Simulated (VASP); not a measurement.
Molecule: C3OH6, in a box.

```
C O H
1.0
    14.73578    0.00000    0.00000
     0.00000   15.23578    0.00000
     0.00000    0.00000   15.73578
C O H
3 1 6
Direct
  0.49325 0.44301 0.54510
  0.52528 0.49852 0.46968
  0.48505 0.58942 0.47028
  0.52626 0.65659 0.45325
  0.51971 0.37576 0.54100
  0.41869 0.43911 0.54666
  0.51598 0.47143 0.60571
  0.59956 0.50450 0.46627
  0.50263 0.46757 0.40971
  0.41127 0.59242 0.48820
```

Base run:

| Item | Value |
| --- | --- |
| Program | VASP 6.6.1 |
| Functional | rev-vdW-DF2 |
| Potentials or basis | VASP PAW PBE potentials, release 64 (C, O, H) |
| Cutoff | 400 eV |
| k mesh | 1 × 1 × 1 |
| Occupations | gaussian, width 0.01 eV |
| Spin | no spin polarisation |

Its results: gap between the frontier levels 3.75 eV; largest force 0.118 eV/Å.

Q: After a change of settings the same cell gave: gap between the frontier levels 3.62 eV; largest force 0.793 eV/Å. Which change was it?
A. functional from rev-vdW-DF2 to LDA; potentials or basis from VASP PAW PBE potentials, release 64 (C, O, H) to VASP PAW LDA potentials, release 64 (C, O, H)
B. functional from rev-vdW-DF2 to RPBE; dispersion from none to D3(BJ)
C. functional from rev-vdW-DF2 to RPBE

A: A.

Caveats: the standard files for N, O and F lose accuracy on very short bonds; the PAW data sets were made with another functional, which shifts forces and pressure a little (some runs).

Runs at the PBE level aren't shown here.

Run times: 6 timed runs behind this (inputs of 10 atoms) took 34 s to 10 min of wall time each (median 50 s), on 4 MPI ranks of Intel Xeon 6975P-C (Granite Rapids). Of these: LDA single point, 34 s; RPBE single point, 42 s; RPBE+D3(BJ) single point, 44 s; rev-vdW-DF2 single point, 10 min. Launch command: `mpirun -np 4 vasp_gam > vasp.out`. This isn't a like-for-like benchmark. The hosts were shared with other jobs, which can slow a run.
